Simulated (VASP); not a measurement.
OSZICAR of a VASP run on H:

### OSZICAR
```
       N       E                     dE             d eps       ncg     rms           ort
SDA:   1    -0.111722196681E+01   -0.11172E+01    0.00000E+00     5   0.328E-09   0.000E+00
CGA:   2    -0.111722196688E+01   -0.74737E-10   -0.78443E-10     5   0.100E-10  -0.251E-10
   1 F= -.11172220E+01 E0= -.11172220E+01  d E =-.180332E-13  mag=     1.0000
```

Which electronic solver shows in the log?

It is steepest descent (the opening step of the all-band solvers) and then all-band conjugate gradients (ALGO = All or Conjugate). The INCAR had ALGO = All.

How was spin treated?

Collinear spin (ISPIN = 2): the summary line carries one mag value, 1.00 μB in the cell.

Can the final energy be trusted as converged?

The run converged. It stopped with EDIFF = 1E-6, NELM = 200 (PBE GGA, plane waves, VASP's PBE PAW potentials (set 64)).

The cell is a free atom in a box. The total moment is imposed (NUPDOWN = 1), which costs nothing here: a single electron can only give a doublet.
